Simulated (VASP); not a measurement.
Calculation: PBEsol GGA, VASP's PBE PAW potentials (set 64) (plane waves; VASP).

Input for VASP

INCAR:
```
# general
SYSTEM  = CeRh3
PREC    = Accurate
ENCUT   = 530
LREAL   = .False.
LASPH   = .True.

# electronic loop
EDIFF   = 1E-7   # SCF stop (eV)
NELM    = 100   # most electronic steps
ALGO    = Normal
LMAXMIX = 6   # l cut-off of mixed one-centre charges

# smearing
ISMEAR  = 1   # Methfessel-Paxton
SIGMA   = 0.1

# functional
GGA     = PS   # PBEsol

# ions
IBRION  = 6
NSW     = 1   # most ionic steps
ISIF    = 3
POTIM   = 0.015
NFREE   = 2

# output
LWAVE   = .False.
LCHARG  = .False.
```

**POSCAR**
```
CeRh3
1.0
  3.9924958418   0.0000000000   0.0000000000
  0.0000000000   3.9924958418   0.0000000000
  0.0000000000   0.0000000000   3.9924958418
Ce Rh
1 3
Direct
  0.0000000000   0.0000000000   0.0000000000
  0.5000000000   0.0000000000   0.5000000000
  0.0000000000   0.5000000000   0.5000000000
  0.5000000000   0.5000000000   0.0000000000
```

**KPOINTS**
```
Automatic mesh
0
Gamma
  7 7 7
0 0 0
```

POTCAR, in this order: Ce Rh_pv (PBE.64 set). Program: vasp_std.

Output of the run:

OUTCAR:
```


   1 f  =    5.779712 THz    36.315000 2PiTHz  192.790430 cm-1    23.902956 meV

   2 f  =    5.779712 THz    36.315000 2PiTHz  192.790430 cm-1    23.902956 meV

   3 f  =    5.779712 THz    36.315000 2PiTHz  192.790430 cm-1    23.902956 meV

   4 f  =    5.097806 THz    32.030458 2PiTHz  170.044493 cm-1    21.082821 meV

   5 f  =    5.097806 THz    32.030458 2PiTHz  170.044493 cm-1    21.082821 meV

   6 f  =    5.097806 THz    32.030458 2PiTHz  170.044493 cm-1    21.082821 meV

   7 f  =    3.924502 THz    24.658370 2PiTHz  130.907280 cm-1    16.230427 meV

   8 f  =    3.924502 THz    24.658370 2PiTHz  130.907280 cm-1    16.230427 meV

   9 f  =    3.924502 THz    24.658370 2PiTHz  130.907280 cm-1    16.230427 meV

  10 f/i=    0.003123 THz     0.019625 2PiTHz    0.104185 cm-1     0.012917 meV

  11 f/i=    0.003123 THz     0.019625 2PiTHz    0.104185 cm-1     0.012917 meV

  12 f/i=    0.003123 THz     0.019625 2PiTHz    0.104185 cm-1     0.012917 meV

 ELASTIC MODULI CONTR FROM IONIC RELAXATION (kBar)
 Direction    XX          YY          ZZ          XY          YZ          ZX
 --------------------------------------------------------------------------------
 XX           0.0000      0.0000      0.0000      0.0000      0.0000      0.0000
 YY           0.0000      0.0000      0.0000      0.0000      0.0000      0.0000
 ZZ           0.0000      0.0000      0.0000      0.0000      0.0000      0.0000
 XY           0.0000      0.0000      0.0000      0.0000      0.0000      0.0000
 YZ           0.0000      0.0000      0.0000      0.0000      0.0000      0.0000
 ZX           0.0000      0.0000      0.0000      0.0000      0.0000      0.0000
 --------------------------------------------------------------------------------

 TOTAL ELASTIC MODULI (kBar)
 Direction    XX          YY          ZZ          XY          YZ          ZX
 --------------------------------------------------------------------------------
 XX        3056.7058   1489.2405   1489.2405      0.0000      0.0000     -0.0000
 YY        1489.2405   3056.7058   1489.2405     -0.0000     -0.0000     -0.0000
 ZZ        1489.2405   1489.2405   3056.7058      0.0000      0.0000     -0.0000
 XY           0.0000     -0.0000      0.0000    916.0957      0.0000      0.0000
 YZ           0.0000     -0.0000      0.0000      0.0000    916.0957      0.0000
 ZX          -0.0000     -0.0000     -0.0000      0.0000      0.0000    916.0957
 --------------------------------------------------------------------------------
```
(Selected blocks of OUTCAR.)

Finite-difference elastic constants of metals are sensitive to mesh and smearing; shear constants can be off by tens of GPa.

The structure comes from a computed database's CeRh3 entry (Pm-3m); how it stands against other phases isn't given here. It was relaxed first. The run is not spin-polarised, so no magnetic state was tried. The electron count is odd and the run is not spin-polarised, which forces a metal.
